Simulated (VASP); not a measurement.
These are PBE GGA, VASP's PBE PAW potentials (set 64) (plane waves; VASP 6.6.1) values and carry that method's errors.

Input for VASP

**KPOINTS**
```
Automatic mesh
0
Gamma
4 4 4
0 0 0
```

**POSCAR**
```
Ga8P8
1
    0.0000000000     5.5033796396     5.5033796396
    5.5033796396     0.0000000000     5.5033796396
    5.5033796396     5.5033796396     0.0000000000
Ga P
8 8
Direct
  0.0000000000   0.0000000000   0.0000000000
  0.0000000000   1.0000000000   0.5000000000
  0.0000000000   0.5000000000   0.0000000000
  0.0000000000   0.5000000000   0.5000000000
  0.5000000000   0.0000000000   0.0000000000
  0.5000000000   1.0000000000   0.5000000000
  0.5000000000   0.5000000000   0.0000000000
  0.5000000000   0.5000000000   0.5000000000
  0.1250000000   0.1250000000   0.1250000000
  0.1250000000   0.1250000000   0.6250000000
  0.1250000000   0.6250000000   0.1250000000
  0.1250000000   0.6250000000   0.6250000000
  0.6250000000   0.1250000000   0.1250000000
  0.6250000000   0.1250000000   0.6250000000
  0.6250000000   0.6250000000   0.1250000000
  0.6250000000   0.6250000000   0.6250000000
```

INCAR:
```
SYSTEM = Ga8P8
PREC = Accurate; ENCUT = 400; LREAL = Auto
LASPH = .TRUE.
EDIFF = 1E-6; NELM = 100; ALGO = Normal
LMAXMIX = 4
ISMEAR = 0; SIGMA = 0.05
GGA = PE
LWAVE = .TRUE.; LCHARG = .FALSE.
```

POTCAR, in this order: Ga_d P (PBE.64 set). Program: vasp_std.

Output of the run:

File OUTCAR:
```
 ion  position               nearest neighbor table
   1  0.000  0.000  0.000-   9 2.38  10 2.38  11 2.38  13 2.38
   2  0.000  0.000  0.500-  10 2.38   9 2.38  12 2.38  14 2.38
   3  0.000  0.500  0.000-  11 2.38   9 2.38  12 2.38  15 2.38
   4  0.000  0.500  0.500-  12 2.38  11 2.38  10 2.38  16 2.38
   5  0.500  0.000  0.000-  13 2.38   9 2.38  14 2.38  15 2.38
   6  0.500  0.000  0.500-  14 2.38  13 2.38  10 2.38  16 2.38
   7  0.500  0.500  0.000-  15 2.38  13 2.38  11 2.38  16 2.38
   8  0.500  0.500  0.500-  16 2.38  14 2.38  15 2.38  12 2.38
   9  0.125  0.125  0.125-   1 2.38   2 2.38   3 2.38   5 2.38
  10  0.125  0.125  0.625-   2 2.38   1 2.38   4 2.38   6 2.38
  11  0.125  0.625  0.125-   3 2.38   1 2.38   4 2.38   7 2.38
  12  0.125  0.625  0.625-   4 2.38   3 2.38   2 2.38   8 2.38
  13  0.625  0.125  0.125-   5 2.38   1 2.38   6 2.38   7 2.38
  14  0.625  0.125  0.625-   6 2.38   5 2.38   2 2.38   8 2.38
  15  0.625  0.625  0.125-   7 2.38   5 2.38   3 2.38   8 2.38
  16  0.625  0.625  0.625-   8 2.38   6 2.38   7 2.38   4 2.38
  LATTYP: Found a face centered cubic cell.
 ALAT       =    11.0067592792
 Subroutine PRICEL returns following result:
  LATTYP: Found a face centered cubic cell.
 ALAT       =     5.5033796396
 Subroutine GETGRP returns: Found 24 space group operations
The static configuration has the point symmetry T_d .
The dynamic configuration has the point symmetry T_d .
 Subroutine INISYM returns: Found 24 space group operations
 Subroutine IBZKPT returns following result:
 Found      8 irreducible k-points:

 Following reciprocal coordinates:
            Coordinates               Weight
  0.000000  0.000000  0.000000      1.000000
  0.250000  0.000000  0.000000      8.000000
  0.500000  0.000000  0.000000      4.000000
  0.250000  0.250000  0.000000      6.000000
  0.500000  0.250000  0.000000     24.000000
 -0.250000  0.250000  0.000000     12.000000
  0.500000  0.500000  0.000000      3.000000
 -0.250000  0.500000  0.250000      6.000000
   k-points           NKPTS =      8   k-points in BZ     NKDIM =      8   number of bands    NBANDS=     86
...
```

OSZICAR:
```
       N       E                     dE             d eps       ncg     rms          rms(c)
DAV:   1     0.141403203403E+04    0.14140E+04   -0.53707E+04  1458   0.211E+03
DAV:   2     0.216094194051E+03   -0.11979E+04   -0.11602E+04  1448   0.608E+02
DAV:   3    -0.512140216889E+02   -0.26731E+03   -0.25014E+03  1704   0.194E+02
DAV:   4    -0.734325249390E+02   -0.22219E+02   -0.21870E+02  1602   0.558E+01
DAV:   5    -0.750722837995E+02   -0.16398E+01   -0.16313E+01  2068   0.153E+01    0.117E+01
DAV:   6    -0.731578209196E+02    0.19145E+01   -0.43937E+00  1968   0.150E+01    0.730E+00
DAV:   7    -0.729939681183E+02    0.16385E+00   -0.17468E+00  1626   0.374E+00    0.288E+00
DAV:   8    -0.730017664605E+02   -0.77983E-02   -0.29456E-01  1598   0.423E+00    0.552E-01
DAV:   9    -0.730035633764E+02   -0.17969E-02   -0.48997E-02  1690   0.172E+00    0.194E-01
DAV:  10    -0.730044157904E+02   -0.85241E-03   -0.62373E-03  1938   0.303E-01    0.746E-02
DAV:  11    -0.730051346289E+02   -0.71884E-03   -0.86131E-04  1572   0.157E-01    0.310E-02
DAV:  12    -0.730051744987E+02   -0.39870E-04   -0.23271E-04  1562   0.117E-01    0.670E-03
DAV:  13    -0.730051785277E+02   -0.40289E-05   -0.43027E-05  1848   0.242E-02    0.343E-03
DAV:  14    -0.730051795005E+02   -0.97281E-06   -0.77598E-06  1530   0.208E-02
   1 F= -.73005180E+02 E0= -.73005180E+02  d E =-.152145E-16
```

### OUTCAR
```
------------------------ aborting loop because EDIFF is reached ----------------------------------------
  FORCE on cell =-STRESS in cart. coord.  units (eV):
  Direction    XX          YY          ZZ          XY          YZ          ZX
  --------------------------------------------------------------------------------------
  Total       -0.1027347     -0.1027347     -0.1027347      0.0000000      0.0000000      0.0000000
  in kB       -0.4937526     -0.4937526     -0.4937526      0.0000000      0.0000000      0.0000000
  external PRESSURE =      -0.4937526 kB  Pullay stress =       0.0000000 kB
  volume of cell :      333.36
      direct lattice vectors                 reciprocal lattice vectors
     0.000000000  5.503379640  5.503379640    -0.090853263  0.090853263  0.090853263
     5.503379640  0.000000000  5.503379640     0.090853263 -0.090853263  0.090853263
     5.503379640  5.503379640  0.000000000     0.090853263  0.090853263 -0.090853263
  FREE ENERGIE OF THE ION-ELECTRON SYSTEM (eV)
  ---------------------------------------------------
  free  energy   TOTEN  =       -73.0051795005 eV

  energy  without entropy=      -73.0051795005  energy(sigma->0) =      -73.00517950
```
(Selected blocks of OUTCAR.)

The cell is a supercell.
